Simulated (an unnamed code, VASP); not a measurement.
## Cross-check of Zr16Sn between VASP and the unnamed code

Aim: how closely do two programs agree when they are given the same cell, functional and k mesh? The cell is taken from a series of runs on this material, whose earlier steps may have relaxed, scaled, displaced or heated it; both programs get it as it stands.

Calculated with the unnamed code; plane waves, with VASP 6.6.1 beside it; PBE.

**1. Set-up**

The cell holds 17 atoms: 1 Sn and 16 Zr. Cell: a = 6.460 Å, b = 6.460 Å, c = 25.305 Å, α = 90.0°, β = 90.0°, γ = 60.0°. It derives from Zr. As first built, before any earlier steps moved the atoms or strained the cell (in the runner's words): kind adsorbate; added Sn; site ontop; coverage_ml 0.25; cell 2x2; faces one. Vacuum lies along c.

**2. The unnamed code: single point, PBE**

The unnamed code runs on its default PAW (the set named soft_2) files.

A single point takes one fixed geometry, so differences don't come from the geometry; what else differs is listed under the comparison.

The input, input.yaml:

```yaml
crystal:
  lattice:
    - [6.46, 0.0, 0.0]
    - [3.23, 5.5945241084, 0.0]
    - [0.0, 0.0, 25.305]
  atoms:
    - { symbol: Sn, position: [0.3300328715, -0.1648945932, 0.6931355644] }
    - { symbol: Zr, position: [0.0090396434, -0.0042176514, 0.5996376517] }
    - { symbol: Zr, position: [0.4917065458, -0.004250038, 0.5998125966] }
    - { symbol: Zr, position: [-0.0026389413, 0.5016527623, 0.6084423502] }
    - { symbol: Zr, position: [0.4916102371, 0.5131595436, 0.59989732] }
    - { symbol: Zr, position: [0.8343735509, 0.3382722407, 0.5046022977] }
    - { symbol: Zr, position: [0.3239716074, 0.3382688482, 0.504614342] }
    - { symbol: Zr, position: [0.8342406019, 0.8277703031, 0.5045958288] }
    - { symbol: Zr, position: [0.331458841, 0.8344346429, 0.4987457889] }
    - { symbol: Zr, position: [0.0, 0.0, 0.398537838] }
    - { symbol: Zr, position: [0.5, 0.0, 0.398537838] }
    - { symbol: Zr, position: [0.0, 0.5, 0.398537838] }
    - { symbol: Zr, position: [0.5, 0.5, 0.398537838] }
    - { symbol: Zr, position: [0.833333333, 0.333333333, 0.296384114] }
    - { symbol: Zr, position: [0.333333333, 0.333333333, 0.296384114] }
    - { symbol: Zr, position: [0.833333333, 0.833333333, 0.296384114] }
    - { symbol: Zr, position: [0.333333333, 0.833333333, 0.296384114] }
kpoints:
  mp_grid: { grid: [6, 6, 1] }
scf:
  occupations: { method: fermi_dirac, width: 0.05 }
  n_extra_bands: 25
hamiltonian:
  xc: pbe
  pseudopotentials: { kind: paw }
output:
  forces: true
  write_potential: true
  volumetric_format: []
  dos:
    projected:
      site_lists:
        adsorbate: [0]
        layer_1: [1, 2, 3, 4]
        layer_2: [5, 6, 7, 8]
        layer_3: [9, 10, 11, 12]
        other_layers: [13, 14, 15, 16]
    de: 0.05
    e_range: [-30, 12]
    method: { smearing: { sigma: 0.15, scheme: gaussian } }
  eigenstates:
    kpoints:
      - [0.33333333, -0.33333333, 0.0]
      - [0.25, -0.375, 0.0]
      - [0.16666667, -0.41666667, 0.0]
      - [0.08333333, -0.45833333, 0.0]
      - [0.0, 0.5, 0.0]
      - [-0.08333333, 0.45833333, 0.0]
      - [-0.16666667, 0.41666667, 0.0]
      - [-0.25, 0.375, 0.0]
      - [-0.33333333, 0.33333333, 0.0]
      - [-0.41666667, 0.29166667, 0.0]
      - [0.5, 0.25, 0.0]
      - [0.41666667, 0.20833333, 0.0]
      - [0.33333333, 0.16666667, 0.0]
      - [0.25, 0.125, 0.0]
      - [0.16666667, 0.08333333, 0.0]
      - [0.08333333, 0.04166667, 0.0]
      - [0.0, 0.0, 0.0]
      - [0.07142857, 0.0, 0.0]
      - [0.14285714, 0.0, 0.0]
      - [0.21428571, 0.0, 0.0]
      - [0.28571429, 0.0, 0.0]
      - [0.35714286, 0.0, 0.0]
      - [0.42857143, 0.0, 0.0]
      - [0.5, 0.0, 0.0]
      - [-0.42857143, 0.0, 0.0]
      - [-0.35714286, 0.0, 0.0]
      - [-0.28571429, 0.0, 0.0]
      - [-0.21428571, 0.0, 0.0]
      - [-0.14285714, 0.0, 0.0]
      - [-0.07142857, 0.0, 0.0]
      - [0.04166667, 0.08333333, 0.0]
      - [0.08333333, 0.16666667, 0.0]
      - [0.125, 0.25, 0.0]
      - [0.16666667, 0.33333333, 0.0]
      - [0.20833333, 0.41666667, 0.0]
      - [0.25, 0.5, 0.0]
      - [0.29166667, -0.41666667, 0.0]
    e_range: [-8.0, 4.0]
    unfold:
      supercell_matrix: [[2, 0, 0], [0, 2, 0], [0, 0, 1]]
      layers:
        axis: 3
        edges: [0.138313, 0.423589, 0.423689, 0.574686, 0.574786, 0.851205]
efield:
  axis: 3
  dipole_correction: true
```

On the command line:

```sh
$ dft run input.yaml --threads 8 --pin off --max-ram 20480MiB --backend cpu --events-out ev --progress --plain --runs-dir out
```

Numbers of over 12 decimals in the logs are rounded to 6 here.

The log of the run:

```text
scf.n_extra_bands = 25 over 103 filled bands (N_el = 206.0): the run solves 128 bands
Engine: dft, aarch64-unknown-linux-gnu
Pseudopotentials: kind: paw
Pseudopotential: Sn, paw, valence charge 14, recommended cutoff 420 eV (normal), Sn.paw
Pseudopotential: Zr, paw, valence charge 12, recommended cutoff 420 eV (normal), Zr.paw
Functional definition: PBE
  parameter kappa = 0.804
  parameter beta = 0.066725
  exchange = pbe_x(kappa = kappa, mu = beta*pi^2/3)
  correlation = pbe_c(beta = beta)
Crystal: 17 atoms, lattice volume = 914.539 Å³
Basis set: ecut = 420 eV, 17941 PW (Γ), exchange–correlation on 90×90×360 points (8 copies of the dense FFT grid, shifted against one another)
Bands: 128, of which v1, the nominal top of the filled ones, is band 103 counted from 1 (102 counted from 0)
Symmetry: 1 space group operations
Space group: P1 (ITA 1), of the structure as read, at distance tolerance 9.7e-5 Å
k-points: 20 of 36 (time reversal used)
Non-local potential: Sn, projectors of the file, l = 0: 2, l = 1: 2, l = 2: 2, l = 3: 2
Non-local potential: Zr, projectors of the file, l = 0: 3, l = 1: 2, l = 2: 2, l = 3: 2
PAW form: soft (Blöchl's): semilocal exchange-correlation on the pseudo side does not see the compensation charge
PAW one-centre angular grid: Sn, 590 points (default); XC on 64 Gauss nodes
PAW one-centre angular grid: Zr, 590 points (default); XC on 64 Gauss nodes
Initial density: superposition of atomic densities (neutral atoms: chi_scale 0, normalization atom), corrected by the library's trained network
Initial wavefunctions: pseudopotential atomic-orbital guess
Functional: x = pbe(κ = 0.804, μ = 0.219515), c = pbe(β = 0.066725)
SCF iter   1: F=—  HF=-72959.190889 eV  |F-HF|=—  |Δ(HF+E_count)|=         —  Δρ=5.20e-3  dr2=2.77e0  ethr=1.77e-3  p=-0.108 e·Å  D=-2.14e-2 V/Å  ΔV_dip=0.54 eV  dr2_dipole=9.93e-2  V_vac-E_F(+/−)=4.67/4.14 eV  ⟨swp⟩=8.8  Hψ=11614  notcnv=0
efield: sawtooth ramp at fractional position 0.9448 (placed from the atoms, in the widest stretch of the axis that holds none; the zero of the levels goes with the place), width 0.1000; the density the first Hamiltonian is built on has a dipole p = -0.108 e·Å; the dipole correction subtracts the counter field D = -2.14e-2 V/Å, which shifts the + side's vacuum level by +0.54 eV against the − side's; the planar-averaged density in the ramp window peaks in size at 7.6e-5 e/Å³
preconditioner: auto → LDOS  [metal: Δε(μ)=0.022 eV  Ē_g=2.578 eV  σ=0.050 eV  W_gap=0.11  n_scr=148 (ndim 8)  ℏωp=10.1 eV  f_vac=0.481  D(μ)=21.04/eV (n_scr^D=124)  β→1.0]
SCF iter   2: F=—  HF=-72959.133783 eV  |F-HF|=—  |Δ(HF+E_count)|=   5.71e-2  Δρ=2.17e-3  dr2=6.81e-1  ethr=1.34e-3  p=-0.055 e·Å  D=-1.10e-2 V/Å  ΔV_dip=0.28 eV  dr2_dipole=1.02e-1  V_vac-E_F(+/−)=4.42/4.14 eV  ⟨swp⟩=2.1  Hψ=3156  notcnv=0  defer=2
SCF iter   3: F=—  HF=-72959.113523 eV  |F-HF|=—  |Δ(HF+E_count)|=   2.03e-2  Δρ=4.18e-4  dr2=4.58e-3  ethr=3.31e-4  p=-0.083 e·Å  D=-1.64e-2 V/Å  ΔV_dip=0.41 eV  dr2_dipole=1.04e-3  V_vac-E_F(+/−)=4.59/4.17 eV  ⟨swp⟩=2.1  Hψ=2776  notcnv=0  defer=2
SCF iter   4: F=—  HF=-72959.115027 eV  |F-HF|=—  |Δ(HF+E_count)|=   1.50e-3  Δρ=1.66e-4  dr2=1.33e-3  ethr=2.22e-6  p=-0.077 e·Å  D=-1.53e-2 V/Å  ΔV_dip=0.39 eV  dr2_dipole=4.68e-4  V_vac-E_F(+/−)=4.57/4.19 eV  ⟨swp⟩=2.0  Hψ=3668  notcnv=0  defer=2
SCF iter   5: F=—  HF=-72959.115060 eV  |F-HF|=—  |Δ(HF+E_count)|=   3.32e-5  Δρ=4.82e-5  dr2=6.92e-5  ethr=6.44e-7  p=-0.078 e·Å  D=-1.55e-2 V/Å  ΔV_dip=0.39 eV  dr2_dipole=1.33e-5  V_vac-E_F(+/−)=4.58/4.19 eV  ⟨swp⟩=2.0  Hψ=2952  notcnv=0  defer=2
SCF iter   6: F=—  HF=-72959.114574 eV  |F-HF|=—  |Δ(HF+E_count)|=   4.86e-4  Δρ=1.60e-5  dr2=8.62e-6  ethr=3.36e-8  p=-0.077 e·Å  D=-1.52e-2 V/Å  ΔV_dip=0.39 eV  dr2_dipole=1.17e-6  V_vac-E_F(+/−)=4.58/4.19 eV  ⟨swp⟩=2.0  Hψ=3344  notcnv=0  defer=2
SCF iter   7: F=—  HF=-72959.114576 eV  |F-HF|=—  |Δ(HF+E_count)|=   1.10e-6  Δρ=5.18e-6  dr2=1.11e-6  ethr=4.19e-9  p=-0.077 e·Å  D=-1.52e-2 V/Å  ΔV_dip=0.39 eV  dr2_dipole=1.19e-7  V_vac-E_F(+/−)=4.58/4.19 eV  ⟨swp⟩=2.0  Hψ=3269  notcnv=0  defer=2
SCF iter   8: F=-72959.114576 eV  HF=-72959.114576 eV  |F-HF|=1.68e-8  |Δ(HF+E_count)|=   2.34e-7  Δρ=1.62e-6  dr2=7.85e-8  ethr=4.85e-11  p=-0.077 e·Å  D=-1.52e-2 V/Å  ΔV_dip=0.38 eV  dr2_dipole=7.98e-11  V_vac-E_F(+/−)=4.58/4.19 eV  ⟨swp⟩=12.0  Hψ=21093  notcnv=0
[...]
SCF converged after 8 iterations
Free energy (F): -72959.114576 eV
Harris-Foulkes:  -72959.114576 eV  (|F-HF|=1.68e-8)
Internal energy: -72958.934023 eV  (E = F + TS)
E sigma→0 (E₀):  -72959.024299 eV
Entropy (-TS):   -0.180553 eV (-10.621 meV/atom)
Fermi energy:    3.633833 eV
Dipole field:    D = -0.015199 V/Å  (p = -0.076815 e·Å, saw-weighted, corrected)
Work function:   Φ+ = 4.5769 eV   Φ− = 4.1921 eV
Levels:          The Fermi level and band energies are counted from a zero that moves with the ramp; work functions are not
Vacuum region:   at the solve's end the planar-averaged density reaches 1.26e-5 e/Å³ inside the ramp window [0.9052, 0.0843] (bound 1e-5 e/Å³)
--- Per-component energies (eV) ---
  E_band       = -3708.828371
  E_kinetic    = 5489.703658
  E_local      = -152321.399143  (includes V_loc(G=0)·N_el)
  E_nonlocal   = 1260.032762
  E_hartree    = 73319.573810
  E_xc         = -2954.135597
  E_vxc        = -3130.608258  (∫ρ·V_xc dr)
  E_paw        = -51401.858245  (= ΣΔE_a)
  E_vpaw       = -1643.517904  (= ΣTr[D̂ρ^β])
  E_aug_tail   = 0.000392  (compensation charges beyond the density's cutoff)
  E_efield     = 0.000584  (sawtooth field / dipole correction)
  E_vefield    = -2.235769  (∫n·V_field dr)
  E_ewald      = 53649.147756
  E_smearing   = -0.180553  (= −TS)
  E_closure    = 0.000000  (closes the sum)
  Σ components = -72959.114576   (vs F -72959.114576, Δ=0.00e0)
--- Forces (eV/Å), atoms counted from 1 ---
  atom   1  Sn    -0.00070956     0.00597836     0.00793236
  atom   2  Zr     0.00047794    -0.00273162     0.00845948
  atom   3  Zr     0.00278353     0.00186465    -0.00141397
  atom   4  Zr     0.00206370    -0.00111912    -0.00218309
  atom   5  Zr     0.00311381    -0.01139803    -0.01853299
  atom   6  Zr     0.00074451    -0.00294324     0.00050399
  atom   7  Zr     0.00259873    -0.00186084     0.00888692
  atom   8  Zr     0.00915512    -0.00098439    -0.00381391
  atom   9  Zr    -0.00153021    -0.00048435    -0.00143962
  atom  10  Zr    -0.09820589     0.05669149    -0.60227521
  atom  11  Zr     0.09245891     0.06000739    -0.60130790
  atom  12  Zr    -0.00237101     0.00165949    -0.17628747
  atom  13  Zr    -0.00362481    -0.10964182    -0.59940123
  atom  14  Zr    -0.00766138    -0.00251754     0.50028245
  atom  15  Zr     0.00359782    -0.00197491     0.49922216
  atom  16  Zr    -0.00142716     0.00833964     0.50032983
  atom  17  Zr    -0.00147008     0.00111160     0.48114034
  max |Σ_I F_I| component: 1.02e-4 eV/Å
--- Band table (eV; the first three rows and the last of 20) ---
  k-point 0: bands = [... 99 lower, 3.9704, 3.9747, 3.9791, 4.1508, 4.2084, 4.4107, 4.4151, 4.4790, ... 21 higher]
  k-point 1: bands = [... 99 lower, 3.8179, 3.8926, 3.9154, 3.9490, 4.0227, 4.1287, 4.2130, 4.2807, ... 21 higher]
  k-point 2: bands = [... 99 lower, 3.4399, 3.5417, 3.6056, 3.6109, 3.7166, 3.8073, 3.8413, 3.9653, ... 21 higher]
  k-point 19: bands = [... 99 lower, 3.1781, 3.2739, 3.3246, 3.4012, 3.5045, 3.5474, 3.6537, 3.7430, ... 21 higher]
```

The job ended after 3 min (8 threads of Arm Neoverse V1, shared host; peak memory 7.1 GiB).

(Continued in part 2 of 2.)

[Lines on the potential files, build, host, timing and source positions are cut from VASP's logs without a mark.]

[Logs are printed without paths, hosts, clocks, repeated set-up lines and the standing remarks that a program may print on its own settings, such as how far it seeks lower states.]

[Hosts, paths, dates, database ids (printed as entryN), source tags and the programs' standing remarks are cut or masked in the printed files.]

[VASP runs that did not converge can be left out without a line of their own.]
